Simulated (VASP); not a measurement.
VASP runs on YSe (space group I4_1md) share one base input (PBE GGA, plane waves, VASP's PBE PAW potentials (set 64)) and change the settings named in each case.

**KPOINTS**
```
Automatic mesh
0
Gamma
5 5 5
0 0 0
```

**POSCAR**
```
YSe
1
   -1.8706690000     1.8706690000     6.3331650000
    1.8706690000    -1.8706690000     6.3331650000
    1.8706690000     1.8706690000    -6.3331650000
Y Se
2 2
Direct
  0.7500000000   0.7500000000   0.0000000000
  0.5000000000   0.0000000000   0.5000000000
  0.1660000000   0.1660000000   0.0000000000
  0.9160000000   0.4160000000   0.5000000000
```

INCAR:
```
LREAL  =  .FALSE.   ! projection in real space or not
LWAVE  =  .FALSE.
LMAXMIX  =  4   ! l cut-off of mixed one-centre charges
NELM  =  100   ! most electronic steps
PREC  =  Accurate
LASPH  =  .TRUE.   ! aspherical one-centre terms
SIGMA  =  0.1
GGA  =  PE
ISIF  =  2
LCHARG  =  .FALSE.
ALGO  =  Normal
EDIFF  =  1E-6
ISMEAR  =  -1
SYSTEM  =  YSe
ENCUT  =  300
```

POTCAR, in this order: Y_sv Se (PBE.64 set). Program: vasp_std.

```csv
change,E(σ→0) (eV/atom),pressure (GPa),largest force (eV/Å),−TS (eV)
base run,-6.5715,9.11,0.044,-0.1429
"GGA removed, POTCAR Y_sv Se (LDA.64 set)",-7.3301,2.97,0.056,-0.1439
"GGA_COMPAT = .FALSE., LNONCOLLINEAR = .TRUE., LSORBIT = .TRUE., MAGMOM = 0.0 0.0 0.0 0.0 0.0 0.0 0.0 0.0 0.0 0.0 0.0 0.0, program vasp_ncl",-6.6050,[?],0.044,-0.1429
KPOINTS 3×3×3 Γ-centred mesh,-6.6036,8.77,0.034,-0.1054
```

Question: Fill in the missing entries.

Answer: 
- GGA_COMPAT = .FALSE., LNONCOLLINEAR = .TRUE., LSORBIT = .TRUE., MAGMOM = 0.0 0.0 0.0 0.0 0.0 0.0 0.0 0.0 0.0 0.0 0.0 0.0, program vasp_ncl, pressure (GPa): 9.13

Energies of different potentials or functionals have different zeros.  At 300 eV the pressure can carry a Pulay error.

Left out are runs that ran out of time, are held back, or changed the cell or the kind of run, fixed moments of cells without a moment, rows past the twelfth, gaps on odd meshes, pressures of charged cells and columns that move by less than the noise.

The structure was generated: YSe was put into an ordered model structure, which need not be its known phase. The cell was not relaxed at this level.
